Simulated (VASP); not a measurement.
# C31N (a cell with a defect) (N_C) in VASP: electric field gradients with HSE06

Aim: the electric field gradients of C31N (a cell with a defect) (N_C) with HSE06.

All numbers are computed with VASP 6.6.1; they aren't measurements. Logs are shortened: lines on timing, memory, paths and dates and some standing lists are left out, and cuts for length are marked.

### Step 1. The cell of the first run

The cell holds a defect, 32 atoms: a = 6.155 Å, b = 6.155 Å, c = 6.155 Å, α = 109.47°, β = 109.47°, γ = 109.47°.

### Step 2. Electric field gradients, HSE06, collinear spin

File POSCAR:

```
C31N
1.0
   -3.5537618609      3.5537618609      3.5537618609
    3.5537618609     -3.5537618609      3.5537618609
    3.5537618609      3.5537618609     -3.5537618609
C N
31 1
Direct
   -0.0047693819      0.0027853551      0.0021174516
   -0.0010493890      0.2498063755      0.7495620024
    0.0037835802      0.5032290537      0.5025584188
   -0.0010619263      0.7502266195      0.2491381406
    0.2510160516      0.0015912415      0.7505325177
    0.2422579143      0.2498099004      0.4961490419
    0.2422501779      0.4968400661      0.2491407417
    0.2510141386      0.7511996907      0.0009106238
    0.4992403295     -0.0005735171      0.4973645405
    0.5394293524      0.2498001053      0.2491462268
    0.4992289875      0.4980269855     -0.0012456386
    0.4985247849      0.7493853103      0.7487171123
    0.7503667724     -0.0036060215      0.2491377173
    0.7503624962      0.2498070633     -0.0042867894
    0.7496251085      0.5001964276      0.7477471732
    0.7496163325      0.7484132228      0.4995198474
    0.0012796773      0.0020929217      0.7521331426
   -0.0018940787      0.2498096680      0.5014996896
   -0.0018885244      0.5021902644      0.2491363015
    0.0012665686      0.7527893095      0.0014116549
    0.2489941050      0.0005187514      0.4968653610
    0.2489931675      0.4975229538     -0.0001478260
    0.2514818117      0.7508227250      0.7501495714
    0.5041137334     -0.0000632253      0.2491404776
    0.5041185770      0.2498023329     -0.0007345771
    0.4982845279      0.4990984771      0.7461498394
    0.4982809001      0.7468166927      0.4984272194
    0.7457388019     -0.0025548841     -0.0032277725
    0.7504697821      0.2498073729      0.7481199531
    0.7539940439      0.4996794087      0.4990179344
    0.7504650748      0.7487892863      0.2491353698
    0.2131592855      0.2498496042      0.2491316129
```

File INCAR.step1:

```
PREC = Accurate
ENCUT = 520
ISMEAR = 0
SIGMA = 0.01
LREAL = Auto
LASPH = True
NELM = 150
ALGO = Normal
ISIF = 2
LWAVE = True
LCHARG = False
ISPIN = 2
MAGMOM = 0 0 0.02 0 0.01 0 0 0.01 0.01 0.33 0.01 0 0.02 0.02 0.01 0.01 0 0 0 0 0 0 0.01 -0.01 -0.01 0 0 0 0.01 -0.01 0.01 0.13
LORBIT = 11
NUPDOWN = 1.0
GGA = PE
EDIFF = 1E-5
NBANDS = 90
LUSENCCL = False
```

File INCAR.step2:

```
PREC = Accurate
ENCUT = 520
EDIFF = 1E-8
ISMEAR = 0
SIGMA = 0.01
LREAL = Auto
LASPH = True
NELM = 150
ALGO = Normal
ISIF = 2
LWAVE = False
LCHARG = False
ISPIN = 2
MAGMOM = 0 0 0.02 0 0.01 0 0 0.01 0.01 0.33 0.01 0 0.02 0.02 0.01 0.01 0 0 0 0 0 0 0.01 -0.01 -0.01 0 0 0 0.01 -0.01 0.01 0.13
LORBIT = 11
NUPDOWN = 1.0
GGA = PE
LHFCALC = True
HFSCREEN = 0.2079
PRECFOCK = Fast
LEFG = True
ISTART = 1
NBANDS = 90
LUSENCCL = False
```

File KPOINTS:

```
Automatic mesh
0
Gamma
  1 1 1
```

Potentials or basis: VASP PAW PBE potentials, release 64 (C, N).

Command:

```bash
> cat potpaw_PBE.64/C/POTCAR potpaw_PBE.64/N/POTCAR > POTCAR
> cp INCAR.step1 INCAR
> mpirun -np 1 vasp_std > vasp.out
> cp INCAR.step2 INCAR
> mpirun -np 1 vasp_std > vasp.out
```

OUTCAR:

```text
PREC = Accurate
   ENCUT = 520
   EDIFF = 1E-8
   ISMEAR = 0
   LREAL = Auto
   LASPH = True
   NELM = 150
   ISIF = 2
   ISPIN = 2
   LORBIT = 11
   NUPDOWN = 1.0
   GGA = PE
   LHFCALC = True
   HFSCREEN = 0.2079
   PRECFOCK = Fast
   ISTART = 1

 ion  position               nearest neighbor table
   1  0.995  0.003  0.002-  32 1.47  28 1.51  17 1.55  20 1.55
   2  0.999  0.250  0.750-  18 1.53  29 1.53  17 1.53  22 1.53
   3  0.004  0.503  0.503-  30 1.52  23 1.52  18 1.55  19 1.55
   4  0.999  0.750  0.249-  19 1.53  31 1.53  20 1.53  21 1.53
   5  0.251  0.002  0.751-  25 1.54  17 1.54  23 1.54  21 1.56
   6  0.242  0.250  0.496-  32 1.47  18 1.51  26 1.55  21 1.55
   7  0.242  0.497  0.249-  32 1.47  19 1.51  22 1.55  27 1.55
   8  0.251  0.751  0.001-  24 1.54  20 1.54  23 1.54  22 1.56
   9  0.499  0.999  0.497-  24 1.54  21 1.54  29 1.54  27 1.56
  10  0.539  0.250  0.249-  24 1.48  30 1.48  25 1.48
  11  0.499  0.498  0.999-  25 1.54  22 1.54  31 1.54  26 1.56
  12  0.499  0.749  0.749-  28 1.53  23 1.53  26 1.53  27 1.53
  13  0.750  0.996  0.249-  24 1.52  31 1.52  18 1.55  28 1.55
  14  0.750  0.250  0.996-  25 1.52  29 1.52  28 1.55  19 1.55
  15  0.750  0.500  0.748-  30 1.54  26 1.54  29 1.54  20 1.56
  16  0.750  0.748  0.500-  30 1.54  27 1.54  31 1.54  17 1.56
[... 13 lines left out ...]
  30  0.754  0.500  0.499-  10 1.48   3 1.52  15 1.54  16 1.54
  31  0.750  0.749  0.249-  13 1.52   4 1.53  16 1.54  11 1.54
  32  0.213  0.250  0.249-   7 1.47   6 1.47   1 1.47

  LATTYP: Found a body centered cubic cell.
 ALAT       =     7.1075237218

  Lattice vectors:

 A1 = (  -3.5537618609,   3.5537618609,   3.5537618609)
 A2 = (   3.5537618609,  -3.5537618609,   3.5537618609)
 A3 = (   3.5537618609,   3.5537618609,  -3.5537618609)

Analysis of symmetry for initial positions (statically):
=====================================================================
 Subroutine PRICEL returns:
 Original cell was already a primitive cell.

 Routine SETGRP: Setting up the symmetry group for a
 body centered cubic supercell.

 Subroutine GETGRP returns: Found  1 space group operations
 (whereof  1 operations were pure point group operations)
 out of a pool of 48 trial point group operations.

The static configuration has the point symmetry C_1 .

Analysis of symmetry for dynamics (positions and initial velocities):
=====================================================================
 Subroutine PRICEL returns:
 Original cell was already a primitive cell.

 Routine SETGRP: Setting up the symmetry group for a
 body centered cubic supercell.

 Subroutine GETGRP returns: Found  1 space group operations
 (whereof  1 operations were pure point group operations)
 out of a pool of 48 trial point group operations.

The dynamic configuration has the point symmetry C_1 .

Analysis of structural, dynamic, and magnetic symmetry:
=====================================================================
 Subroutine PRICEL returns:
 Original cell was already a primitive cell.

 Routine SETGRP: Setting up the symmetry group for a
 body centered cubic supercell.

 Subroutine GETGRP returns: Found  1 space group operations
 (whereof  1 operations were pure point group operations)
 out of a pool of 48 trial point group operations.

The overall configuration has the point symmetry C_1 .

 Subroutine INISYM returns: Found  1 space group operations
 (whereof  1 operations are pure point group operations),
 and found     1 'primitive' translations

----------------------------------------------------------------------------------------

                                     Primitive cell

  volume of cell :     179.5250

  direct lattice vectors                    reciprocal lattice vectors
    -3.553761861  3.553761861  3.553761861     0.000000000  0.140695978  0.140695978
     3.553761861 -3.553761861  3.553761861     0.140695978  0.000000000  0.140695978
     3.553761861  3.553761861 -3.553761861     0.140695978  0.140695978  0.000000000

[... 170 lines left out ...]
  ext. energy  EPLUGINS =         0.00000000
  ---------------------------------------------------
  free energy    TOTEN  =      -330.42929883 eV

  energy without entropy =     -330.42929883  energy(sigma->0) =     -330.42929883

 E-fermi :   9.5189     XC(G=0): -10.8547

 val. band max:       11.0361288402   @ k =   0.0000   0.0000   0.0000
 cond. band min:      13.7121786515   @ k =   0.0000   0.0000   0.0000
 fundamental gap:      2.6760498113
 Fermi energy:        11.1017217566

 spin component 1

 k-point     1 :       0.0000    0.0000    0.0000
  band No.  band energies     occupation
      1     -14.8318      1.00000
      2     -12.0667      1.00000
      3      -9.8347      1.00000
      4      -9.8342      1.00000
      5      -9.8000      1.00000
      6      -9.6709      1.00000
[... 68 lines left out ...]
     75      18.0721      0.00000
     76      18.5191      0.00000
 Fermi energy:         9.5189095633

 spin component 2

 k-point     1 :       0.0000    0.0000    0.0000
  band No.  band energies     occupation
      1     -14.7464      1.00000
      2     -11.9062      1.00000
      3      -9.8102      1.00000
      4      -9.8098      1.00000
      5      -9.6498      1.00000
      6      -9.6498      1.00000
[... 68 lines left out ...]
     75      18.1866      0.00000
     76      18.5419      0.00000
 [bands above 76 left out]

------------------------ aborting loop because EDIFF is reached ----------------------------------------

  FORCE on cell =-STRESS in cart. coord.  units (eV):
  Direction    XX          YY          ZZ          XY          YZ          ZX
  --------------------------------------------------------------------------------------
  -------------------------------------------------------------------------------------
  Total        3.5854412      3.5765309      3.5827998     -8.3386442      8.2882646     -8.3353783
  in kB       31.9983979     31.9188775     31.9748238    -74.4185268     73.9689125    -74.3893804
  external PRESSURE =      31.9640331 kB  Pullay stress =       0.0000000 kB

 VOLUME and BASIS-vectors are now :
 -----------------------------------------------------------------------------
  energy-cutoff  :      520.00
  volume of cell :      179.53
      direct lattice vectors                 reciprocal lattice vectors
    -3.553761861  3.553761861  3.553761861     0.000000000  0.140695978  0.140695978
     3.553761861 -3.553761861  3.553761861     0.140695978  0.000000000  0.140695978
     3.553761861  3.553761861 -3.553761861     0.140695978  0.140695978  0.000000000

 POSITION                                       TOTAL-FORCE (eV/Angst)
 -----------------------------------------------------------------------------------
     -3.51939      3.53444      3.53919        -0.135887     -0.088461     -0.083792
      0.00148      5.32605      1.77402        -0.173290      0.099316      0.176153
      3.56088      0.01106      0.01583         0.111621     -0.052028     -0.049483
      0.00152      1.76924      5.33074        -0.171661      0.178735      0.092891
      1.78082      3.55361     -1.76951         0.104954      0.003976      0.013691
      1.79003      1.73636     -0.01450         0.089428      0.139377     -0.087999
[... 24 lines left out ...]
      0.87941      0.89132      4.44263         0.158571     -0.151936     -0.095879
      1.01574      0.75497      0.76007        -0.082998      0.083284      0.070320
 -----------------------------------------------------------------------------------
    total drift:                                0.017153      0.001474     -0.016840

  FREE ENERGIE OF THE ION-ELECTRON SYSTEM (eV)
  ---------------------------------------------------
  free  energy   TOTEN  =      -330.4292988270 eV

  energy  without entropy=     -330.4292988270  energy(sigma->0) =     -330.42929883

 Electric field gradients (V/A^2)
---------------------------------------------------------------------
 ion       V_xx      V_yy      V_zz      V_xy      V_xz      V_yz
---------------------------------------------------------------------
   1       2.608    -1.306    -1.303    14.254    14.256     9.446
   2      -0.001     0.002    -0.001     0.451     1.296    -0.452
   3      -1.424     0.713     0.712     0.635     0.632    -2.365
   4      -0.000    -0.001     0.001     1.309     0.447    -0.448
   5      -0.464     0.400     0.064     0.384    -2.545    -1.394
   6      -1.305     2.608    -1.303    14.249    -9.445   -14.253
[... 24 lines left out ...]
  31       0.112     0.112    -0.224     2.194    -0.424     0.423
  32       0.001     0.011    -0.012    55.677    55.674   -55.669
---------------------------------------------------------------------

 Electric field gradients after diagonalization (V/A^2)
 (convention: |V_zz| > |V_xx| > |V_yy|)
----------------------------------------------------------------------
 ion       V_xx      V_yy      V_zz     asymmetry (V_yy - V_xx)/ V_zz
----------------------------------------------------------------------
   1     -14.973   -10.750    25.723       0.164
   2       1.295     0.264    -1.559       0.662
   3      -2.442    -0.635     3.077       0.587
   4       1.308     0.257    -1.565       0.672
   5      -2.900    -0.116     3.016       0.923
   6     -14.968   -10.749    25.717       0.164
[... 24 lines left out ...]
  31      -2.259    -0.047     2.306       0.959
  32      55.683    55.664  -111.346       0.000
----------------------------------------------------------------------

           NMR quadrupolar parameters

 Cq : quadrupolar parameter    Cq=e*Q*V_zz/h
 eta: asymmetry parameters     (V_yy - V_xx)/ V_zz
 Q  : nuclear electric quadrupole moment in mb (millibarn)
----------------------------------------------------------------------
 ion       Cq(MHz)       eta       Q (mb)
----------------------------------------------------------------------
   1       0.062       0.164       1.000
   2      -0.004       0.662       1.000
   3       0.007       0.587       1.000
   4      -0.004       0.672       1.000
   5       0.007       0.923       1.000
   6       0.062       0.164       1.000
[... 24 lines left out ...]
  31       0.006       0.959       1.000
  32      -0.269       0.000       1.000
----------------------------------------------------------------------

 total charge

# of ion       s       p       d       tot
------------------------------------------
    1        0.825   1.735   0.000   2.560
    2        0.833   1.781   0.000   2.614
    3        0.830   1.773   0.000   2.604
    4        0.833   1.781   0.000   2.614
    5        0.827   1.753   0.000   2.580
    6        0.825   1.735   0.000   2.560
[... 24 lines left out ...]
   31        0.834   1.774   0.000   2.608
   32        1.208   2.729   0.000   3.937
--------------------------------------------------
tot         26.929  57.474   0.000  84.403

 magnetization (x)

# of ion       s       p       d       tot
------------------------------------------
    1       -0.001  -0.002   0.000  -0.003
    2        0.002   0.003   0.000   0.005
    3        0.002   0.015   0.000   0.016
    4        0.002   0.003   0.000   0.005
    5        0.002   0.004   0.000   0.006
    6       -0.001  -0.002   0.000  -0.003
[... 24 lines left out ...]
   31        0.007  -0.000   0.000   0.006
   32        0.034   0.107   0.000   0.140
--------------------------------------------------
tot          0.109   0.481   0.000   0.590
```

Wall time 6 min (1 × NVIDIA H100 80GB with 1 thread of Intel Xeon Platinum 8481C at 2.70GHz (Sapphire Rapids), shared host); peak memory 1.3 GiB.

Results:

* Free energy: -330.4293 eV
* Pressure: 3.2 GPa
* Largest force: 0.346 eV/Å
* Net moment: 1.00 μB per cell
* Site moments: C -0.00, +0.01, +0.02, +0.40, +0.00, -0.02; N +0.14 μB
* Valence electrons inside the program's atomic spheres: C 2.56, 2.61, 2.60, 2.58, 2.62; N 3.94

Forces in eV/Å, atoms in the order of the input:
```
C   -0.136 -0.088 -0.084
C   -0.173  0.099  0.176
C    0.112 -0.052 -0.049
C   -0.172  0.179  0.093
C    0.105  0.004  0.014
C    0.089  0.139 -0.088
C    0.087 -0.088  0.138
C    0.104  0.016 -0.005
C   -0.021 -0.109  0.001
C   -0.201  0.196  0.202
C   -0.018  0.005 -0.107
C   -0.089  0.177  0.172
C    0.050 -0.052 -0.114
C    0.057 -0.114 -0.050
C   -0.002 -0.109  0.021
C    0.000  0.019 -0.103
C    0.032  0.076 -0.009
C    0.057  0.204 -0.058
C    0.057 -0.061  0.199
C    0.037 -0.004  0.081
C    0.002 -0.041  0.084
C    0.008  0.077 -0.033
C    0.098 -0.153 -0.158
C   -0.071  0.071 -0.196
C   -0.065 -0.195  0.069
C   -0.083 -0.038 -0.003
C   -0.079 -0.004 -0.033
C   -0.206 -0.060 -0.057
C    0.151 -0.092 -0.150
C    0.194  0.067  0.071
C    0.159 -0.152 -0.096
N   -0.083  0.083  0.070
```

Electric field gradients, principal values (V/Å²):
| atom | least | middle | greatest (by size) |
| --- | --- | --- | --- |
| 1 C | -10.750 | -14.973 | 25.723 |
| 2 C | 0.264 | 1.295 | -1.559 |
| 3 C | -0.635 | -2.442 | 3.077 |
| 4 C | 0.257 | 1.308 | -1.565 |
| 5 C | -0.116 | -2.900 | 3.016 |
| 6 C | -10.749 | -14.968 | 25.717 |
| 7 C | -10.740 | -14.963 | 25.703 |
| 8 C | -0.116 | -2.900 | 3.016 |
| 9 C | -0.116 | -2.899 | 3.015 |
| 10 C | 0.002 | 0.009 | -0.012 |
| 11 C | -0.121 | -2.896 | 3.017 |
| 12 C | 0.261 | 1.300 | -1.562 |
| 13 C | -0.630 | -2.439 | 3.069 |
| 14 C | -0.633 | -2.443 | 3.076 |
| 15 C | -0.114 | -2.899 | 3.013 |
| 16 C | -0.120 | -2.896 | 3.016 |
| 17 C | -1.044 | -2.792 | 3.836 |
| 18 C | -0.189 | -2.409 | 2.598 |
| 19 C | -0.195 | -2.419 | 2.614 |
| 20 C | -1.055 | -2.789 | 3.844 |
| 21 C | -1.054 | -2.790 | 3.844 |
| 22 C | -1.043 | -2.791 | 3.835 |
| 23 C | -0.045 | -2.267 | 2.312 |
| 24 C | 2.429 | 3.453 | -5.882 |
| 25 C | 2.422 | 3.450 | -5.872 |
| 26 C | -1.045 | -2.790 | 3.835 |
| 27 C | -1.046 | -2.788 | 3.834 |
| 28 C | -0.192 | -2.409 | 2.601 |
| 29 C | -0.045 | -2.263 | 2.309 |
| 30 C | 2.424 | 3.453 | -5.876 |
| 31 C | -0.047 | -2.259 | 2.306 |
| 32 N | 55.664 | 55.683 | -111.346 |

Caveat: the k points lie up to 1.25 Å⁻¹ apart; without QUAD_EFG the Cq values of the log hold for a quadrupole moment of 1 mb, not for the nuclei; the PAW data sets were made with another functional, which shifts forces and pressure a little; the total moment is fixed, so each spin has its own Fermi level.
